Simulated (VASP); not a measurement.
# Lattice of MnS across functionals and dispersion corrections, part 2 of 6

Aim: relax MnS at several levels and hold each cell against experiment. LASPH is on for some levels and off for others; the table marks which. The start is a cell from a database of measured crystal structures.

VASP 6.6.1, plane waves and PAW; the level of theory is named at each step.

So far. Step 2 (Magnetic order: ferromagnetic): The run ends ferromagnetic with a largest moment of 4.55 μB, and the mesh shows a gap of 0.34 eV.

The database entry behind the starting cell differs from later determinations by our own check (an axis about 0.2 % short against later determinations), so it need not match the best structure at ambient conditions.

## (3) Magnetic order: antiferromagnetic, q = (0, 0, 1/2)

This step: LDA, DFT+U (Mn d 4 eV), spin-polarised from an antiferromagnetic start; plane waves and PAW (Mn_pv, S) (VASP 6.6.1).

System of this step: MnS. The structure is cubic, space group Fm-3m (No. 225). Conventional cell: a = 5.209 Å, b = 5.209 Å, c = 5.209 Å, α = 90.00°, β = 90.00°, γ = 90.00°. Nearest to Mn lie 6 S at 2.60 Å. Nearest to S lie 6 Mn at 2.60 Å. Farther neighbours and most contacts between anions are not listed.

Next, a pattern with opposite moments, which needs a doubled cell; q is given in the reciprocal vectors of the primitive cell.

INCAR

```
SYSTEM = MnS
PREC = Accurate
ENCUT = 400
EDIFF = 1E-06
NELM = 100
ISMEAR = -1
SIGMA = 0.05
LREAL = .FALSE.
ALGO = Normal
GGA = CA
NBANDS = 27
ISPIN = 2
MAGMOM = 4 -4 0 0
LDAU = .TRUE.
LDAUTYPE = 2
LDAUL = 2 -1
LDAUU = 4 0
LDAUJ = 0 0
LDAUPRINT = 1
LASPH = .TRUE.
LMAXMIX = 4
LORBIT = 11
LWAVE = .FALSE.
LCHARG = .FALSE.
KPAR = 4
ISIF = 2
```

POSCAR

```
MnS
1.0
    0.0000000000      2.6045000000      2.6045000000
    2.6045000000      0.0000000000      2.6045000000
    5.2090000000      5.2090000000      0.0000000000
Mn S
2 2
Direct
    0.0000000000      0.0000000000      0.0000000000
    0.0000000000      0.0000000000      0.5000000000
    0.5000000000      0.5000000000      0.2500000000
    0.5000000000      0.5000000000      0.7500000000
```

KPOINTS

```
Automatic mesh
0
Gamma
7 7 7
0 0 0
```

PAW data sets: Mn_pv and S (PBE family, release 64).

Command:

```bash
$ mpirun -np 4 vasp_std
```

Output:

```text
[banner, memory and clock lines left out]
running    4 mpi-ranks, on    1 nodes
 distrk:  each k-point on    1 cores,    4 groups
 distr:  one band on    1 cores,    1 groups

 POSCAR found type information on POSCAR MnS
 POSCAR found :  2 types and       4 ions
 [... a notice as in an earlier step ...]

 LDA part: xc-table for (Slater(with rela. corr.)+CA(PZ))
 , standard interpolation
 POSCAR, INCAR and KPOINTS ok, starting setup
 FFT: planning ... GRIDC
 FFT: planning ... GRID_SOFT
 FFT: planning ... GRID
 WAVECAR not read
 entering main loop
       N       E                     dE             d eps       ncg     rms          rms(c)
DAV:   1     0.331130974748E+03    0.33113E+03   -0.18449E+04  5272   0.126E+03
DAV:   2    -0.156737032541E+01   -0.33270E+03   -0.32183E+03  4835   0.376E+02
DAV:   3    -0.261354395562E+02   -0.24568E+02   -0.24116E+02  5630   0.105E+02
DAV:   4    -0.268016849268E+02   -0.66625E+00   -0.66421E+00  5468   0.174E+01
DAV:   5    -0.268135615649E+02   -0.11877E-01   -0.11873E-01  5580   0.261E+00    0.153E+01
DAV:   6    -0.268387721152E+02   -0.25211E-01   -0.21690E+01  4915   0.459E+01    0.163E+01
DAV:   7    -0.276536304829E+02   -0.81486E+00   -0.27457E+00  4941   0.138E+01    0.876E+00
DAV:   8    -0.276208558386E+02    0.32775E-01   -0.27532E-01  5718   0.453E+00    0.502E+00
DAV:   9    -0.276316666094E+02   -0.10811E-01   -0.40056E-02  5136   0.198E+00    0.558E-01
DAV:  10    -0.276325168714E+02   -0.85026E-03   -0.10367E-02  5834   0.125E+00    0.295E-01
DAV:  11    -0.276328021008E+02   -0.28523E-03   -0.15310E-03  5770   0.261E-01    0.162E-01
DAV:  12    -0.276329131908E+02   -0.11109E-03   -0.17189E-04  5656   0.127E-01    0.566E-02
DAV:  13    -0.276329169114E+02   -0.37206E-05   -0.13714E-05  5176   0.229E-02    0.228E-02
DAV:  14    -0.276329186286E+02   -0.17172E-05   -0.91724E-07  3502   0.746E-03    0.818E-03
DAV:  15    -0.276329188180E+02   -0.18936E-06   -0.10306E-06  3372   0.852E-03
   1 F= -.27632919E+02 E0= -.27632919E+02  d E =-.161967E-09  mag=    -0.0000
```

Run time: 40 s. Hardware: 4 MPI ranks of AMD EPYC 7R43, shared host; peak memory 0.71 GiB.

Parts of OUTCAR (step 3):

```text
  LATTYP: Found a trigonal (rhomboedric) cell.
 ALAT       =     6.3796960351
 COS(alpha) =     0.8333333333

 Subroutine GETGRP returns: Found 12 space group operations
 (whereof 12 operations were pure point group operations)

The static configuration has the point symmetry D_3d.

 Found     44 irreducible k-points:

   k-points           NKPTS =     44   k-points in BZ     NKDIM =     44   number of bands    NBANDS=     27

   dimension x,y,z NGX =    24 NGY =   24 NGZ =   48
   dimension x,y,z NGXF=    48 NGYF=   48 NGZF=   96

   ENCUT  =  400.0 eV  29.40 Ry    5.42 a.u.   6.01  6.01 12.01*2*pi/ulx,y,z

   NELECT =      38.0000    total number of electrons

atom =   1  type =  1  l = 2

 onsite density matrix

spin component  1

  0.9298 -0.0001 -0.0011 -0.0001 -0.0000
 -0.0001  0.9298 -0.0005  0.0001  0.0009
 -0.0011 -0.0005  0.9500 -0.0005 -0.0000
 -0.0001  0.0001 -0.0005  0.9298 -0.0009
 -0.0000  0.0009 -0.0000 -0.0009  0.9500

spin component  2

  0.0187 -0.0000  0.0009 -0.0000 -0.0000
 -0.0000  0.0187  0.0004  0.0000 -0.0007
  0.0009  0.0004  0.1007  0.0004  0.0000
 -0.0000  0.0000  0.0004  0.0187  0.0007
 -0.0000 -0.0007  0.0000  0.0007  0.1007

 occupancies and eigenvectors

  o =  0.0187  v =  0.0000  0.0000  0.0000  0.0000  0.0000  0.5230  0.8044 -0.0082 -0.2815  0.0098      0.0000  0.0000  0.0000  0.0000  0.0000  0.0000  0.0000  0.0000  0.0000  0.0000
  o =  0.0187  v =  0.0000  0.0000  0.0000  0.0000  0.0000 -0.6270  0.1394  0.0098 -0.7664  0.0082      0.0000  0.0000  0.0000  0.0000  0.0000  0.0000  0.0000  0.0000  0.0000  0.0000
  o =  0.0188  v =  0.0000  0.0000  0.0000  0.0000  0.0000  0.5774 -0.5774 -0.0000 -0.5774  0.0000      0.0000  0.0000  0.0000  0.0000  0.0000  0.0000  0.0000  0.0000  0.0000  0.0000
  o =  0.1007  v =  0.0000  0.0000  0.0000  0.0000  0.0000 -0.0104 -0.0056 -0.9990 -0.0048  0.0432      0.0000  0.0000  0.0000  0.0000  0.0000  0.0000  0.0000  0.0000  0.0000  0.0000
  o =  0.1007  v =  0.0000  0.0000  0.0000  0.0000  0.0000  0.0004 -0.0088  0.0432  0.0092  0.9990      0.0000  0.0000  0.0000  0.0000  0.0000  0.0000  0.0000  0.0000  0.0000  0.0000
  o =  0.9297  v = -0.4066  0.4081 -0.0327 -0.8147 -0.0568  0.0000  0.0000  0.0000  0.0000  0.0000      0.0000  0.0000  0.0000  0.0000  0.0000  0.0000  0.0000  0.0000  0.0000  0.0000
  o =  0.9297  v =  0.7060  0.7051  0.0568  0.0009 -0.0327  0.0000  0.0000  0.0000  0.0000  0.0000      0.0000  0.0000  0.0000  0.0000  0.0000  0.0000  0.0000  0.0000  0.0000  0.0000
  o =  0.9300  v =  0.5774 -0.5774  0.0000 -0.5774  0.0000  0.0000  0.0000  0.0000  0.0000  0.0000      0.0000  0.0000  0.0000  0.0000  0.0000  0.0000  0.0000  0.0000  0.0000  0.0000
  o =  0.9501  v = -0.0535 -0.0267  0.9979 -0.0267 -0.0000  0.0000  0.0000  0.0000  0.0000  0.0000      0.0000  0.0000  0.0000  0.0000  0.0000  0.0000  0.0000  0.0000  0.0000  0.0000
  o =  0.9501  v =  0.0000  0.0463  0.0000 -0.0463  0.9979  0.0000  0.0000  0.0000  0.0000  0.0000      0.0000  0.0000  0.0000  0.0000  0.0000  0.0000  0.0000  0.0000  0.0000  0.0000

atom =   2  type =  1  l = 2

 onsite density matrix

spin component  1

spin component  2

  0.9298 -0.0001 -0.0011 -0.0001  0.0000
 -0.0001  0.9298 -0.0005  0.0001  0.0009
 -0.0011 -0.0005  0.9500 -0.0005  0.0000
 -0.0001  0.0001 -0.0005  0.9298 -0.0009
  0.0000  0.0009  0.0000 -0.0009  0.9500

 occupancies and eigenvectors

  o =  0.0187  v =  0.7857  0.5851 -0.0123  0.2005  0.0035  0.0000  0.0000  0.0000  0.0000  0.0000      0.0000  0.0000  0.0000  0.0000  0.0000  0.0000  0.0000  0.0000  0.0000  0.0000
  o =  0.0187  v =  0.2221 -0.5694 -0.0035  0.7914 -0.0123  0.0000  0.0000  0.0000  0.0000  0.0000      0.0000  0.0000  0.0000  0.0000  0.0000  0.0000  0.0000  0.0000  0.0000  0.0000
  o =  0.0188  v =  0.5774 -0.5774  0.0000 -0.5774  0.0000  0.0000  0.0000  0.0000  0.0000  0.0000      0.0000  0.0000  0.0000  0.0000  0.0000  0.0000  0.0000  0.0000  0.0000  0.0000
  o =  0.1007  v = -0.0104 -0.0054 -0.9996 -0.0050  0.0245  0.0000  0.0000  0.0000  0.0000  0.0000      0.0000  0.0000  0.0000  0.0000  0.0000  0.0000  0.0000  0.0000  0.0000  0.0000
  o =  0.1007  v =  0.0003 -0.0089  0.0245  0.0091  0.9996  0.0000  0.0000  0.0000  0.0000  0.0000      0.0000  0.0000  0.0000  0.0000  0.0000  0.0000  0.0000  0.0000  0.0000  0.0000
  o =  0.9297  v =  0.0000  0.0000  0.0000  0.0000  0.0000 -0.1009  0.6497 -0.0081 -0.7506 -0.0650      0.0000  0.0000  0.0000  0.0000  0.0000  0.0000  0.0000  0.0000  0.0000  0.0000
  o =  0.9297  v =  0.0000  0.0000  0.0000  0.0000  0.0000  0.8085  0.4916  0.0650  0.3168 -0.0081      0.0000  0.0000  0.0000  0.0000  0.0000  0.0000  0.0000  0.0000  0.0000  0.0000
  o =  0.9300  v =  0.0000  0.0000  0.0000  0.0000  0.0000  0.5774 -0.5774  0.0000 -0.5774  0.0000      0.0000  0.0000  0.0000  0.0000  0.0000  0.0000  0.0000  0.0000  0.0000  0.0000
  o =  0.9501  v =  0.0000  0.0000  0.0000  0.0000  0.0000  0.0000  0.0463  0.0000 -0.0463  0.9979      0.0000  0.0000  0.0000  0.0000  0.0000  0.0000  0.0000  0.0000  0.0000  0.0000
  o =  0.9501  v =  0.0000  0.0000  0.0000  0.0000  0.0000 -0.0535 -0.0267  0.9979 -0.0267 -0.0000      0.0000  0.0000  0.0000  0.0000  0.0000  0.0000  0.0000  0.0000  0.0000  0.0000

 E-fermi :   6.5524

 spin component 1
 k-point     1 :       0.0000    0.0000    0.0000
  band No.  band energies     occupation
    ...
     15       4.6432      1.00000
     16       4.6432      1.00000
     17       4.8129      1.00000
     18       4.8129      1.00000
     19       4.8172      1.00000
     20       8.4006      0.00000
     21       8.4279      0.00000
     22       8.4279      0.00000
     23       8.5645      0.00000
     24       9.4016      0.00000
    ...

 k-point     2 :       0.1429    0.0000    0.0000
  band No.  band energies     occupation
    ...
     15       3.5673      1.00000
     16       3.8275      1.00000
     17       4.1101      1.00000
     18       5.1519      1.00000
     19       5.1564      1.00000
     20       8.2210      0.00000
     21       8.4991      0.00000
     22       8.6411      0.00000
     23       9.1067      0.00000
     24       9.1142      0.00000
    ...

 k-point     3 :       0.2857    0.0000    0.0000
  band No.  band energies     occupation
    ...
     15       2.4931      1.00000
     16       2.8186      1.00000
     17       3.5998      1.00000
     18       5.0744      1.00000
     19       5.1476      1.00000
     20       7.8742      0.00000
     21       8.6464      0.00000
     22       8.8580      0.00000
     23       9.2197      0.00000
     24       9.2344      0.00000
    ...

 k-point     4 :       0.4286    0.0000    0.0000
  band No.  band energies     occupation
    ...
     15       2.2825      1.00000
     16       3.0349      1.00000
     17       3.2543      1.00000
     18       4.8164      1.00000
     19       5.0404      1.00000
     20       7.6440      0.00000
     21       7.9661      0.00000
     22       9.0442      0.00000
     23       9.1078      0.00000
     24       9.7141      0.00000
    ...

  Total       -2.1729158     -2.1729158     -2.1729158     -0.0667781      0.0667781      0.0667781
  in kB      -49.2629495    -49.2629495    -49.2629495     -1.5139504      1.5139504      1.5139504
  external PRESSURE =     -49.2629495 kB  Pullay stress =       0.0000000 kB

  energy-cutoff  :      400.00
  volume of cell :       70.67
      direct lattice vectors                 reciprocal lattice vectors
     0.000000000  2.604500000  2.604500000    -0.191975427  0.191975427  0.191975427
     2.604500000  0.000000000  2.604500000     0.191975427 -0.191975427  0.191975427
     5.209000000  5.209000000  0.000000000     0.095987714  0.095987714 -0.095987714

 POSITION                                       TOTAL-FORCE (eV/Angst)
 -----------------------------------------------------------------------------------
      0.00000      0.00000      0.00000         0.000000      0.000000     -0.000000
      2.60450      2.60450      0.00000        -0.000000     -0.000000     -0.000000
      2.60450      2.60450      2.60450        -0.000000     -0.000000      0.000000
      5.20900      5.20900      2.60450        -0.000000     -0.000000      0.000000
 -----------------------------------------------------------------------------------
    total drift:                                0.000000      0.000000     -0.000000

  FREE ENERGIE OF THE ION-ELECTRON SYSTEM (eV)
  ---------------------------------------------------
  free  energy   TOTEN  =       -27.6329188180 eV

  energy  without entropy=      -27.6329188178  energy(sigma->0) =      -27.63291882

 total charge
# of ion       s       p       d       tot
------------------------------------------
    1        0.226   6.176   4.928  11.330
    2        0.226   6.176   4.928  11.330
    3        1.313   2.409   0.000   3.722
    4        1.313   2.409   0.000   3.722
--------------------------------------------------
tot          3.078  17.171   9.857  30.105

 magnetization (x)
# of ion       s       p       d       tot
------------------------------------------
    1        0.017   0.015   4.422   4.454
    2       -0.017  -0.015  -4.422  -4.454
    3        0.000   0.000   0.000   0.000
    4        0.000   0.000   0.000   0.000
--------------------------------------------------
tot          0.000   0.000  -0.000  -0.000

[... 6 further parts left out ...]
```

At this level the cell is under a tension of 4.9 GPa, so at these settings it is away from equilibrium.

Numbers from this step:

```yaml
electrons: 38
bands: 27
irreducible_k_points: 44
symmetry_operations: 12
free_energy_toten: -27.63 eV
fermi_energy: 6.552 eV
pressure: -4.926 GPa
valence_top_at_k: 0, 0, 0.4286
least_direct_gap_at_k: 0, 0, 0.4286
gap_on_the_k_mesh: 2.028 eV
least_direct_gap_on_the_k_mesh: 2.539 eV
```

Spin moment in the PAW sphere by atom:

| atom | spin moment in the PAW sphere (μB) |
| --- | --- |
| Mn1 | 4.45 |
| Mn2 | -4.45 |
| S3 | 0.00 |
| S4 | 0.00 |

The energy lies -34.4 meV an atom from the first pattern. The run ends antiferromagnetic with a largest moment of 4.45 μB, and the mesh shows a gap of 2.03 eV.

(Part 2 of 6 ends here.)

[Lines on the potential files, build, host, timing and source positions are cut from VASP's logs without a mark.]

[Logs are printed without paths, hosts, clocks, repeated set-up lines and the standing remarks that a program may print on its own settings, such as how far it seeks lower states.]

[Hosts, paths, dates, database ids (printed as entryN), source tags and the programs' standing remarks are cut or masked in the printed files.]

[A measured line is paired with the nearest computed mode of its activity, which favours agreement.]

[In band tables of VASP the shares of atoms and orbitals are scaled to a sum of 1 inside the atoms' spheres.]
